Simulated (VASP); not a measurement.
## CdTe (relaxed from the wurtzite structure, space group P6_3mc): computed properties

Method: PBE GGA, VASP's PBE PAW potentials (set 64) (plane waves; VASP).

```yaml
space_group: P6_3mc (186)
cell: a = 4.672 Å, b = 4.672 Å, c = 7.641 Å, α = 90.00°, β = 90.00°, γ = 120.00°
volume_per_atom: 36.10 Å³/atom
density: 5.52 g/cm³
```

```yaml
crystal:
  lattice:
    - [4.67156, 0.00000, 0.00000]
    - [-2.33578, 4.04569, 0.00000]
    - [0.00000, 0.00000, 7.64051]
  atoms:
    - { symbol: Cd, position: [0.33333, 0.66667, 0.00001] }
    - { symbol: Cd, position: [0.66667, 0.33333, 0.50001] }
    - { symbol: Te, position: [0.33333, 0.66667, 0.37499] }
    - { symbol: Te, position: [0.66667, 0.33333, 0.87499] }
```

The structure was generated: CdTe was put into the wurtzite type (P6_3mc), which need not be its known phase. It was relaxed first. Symmetry was kept, so distortions that lower it aren't found.
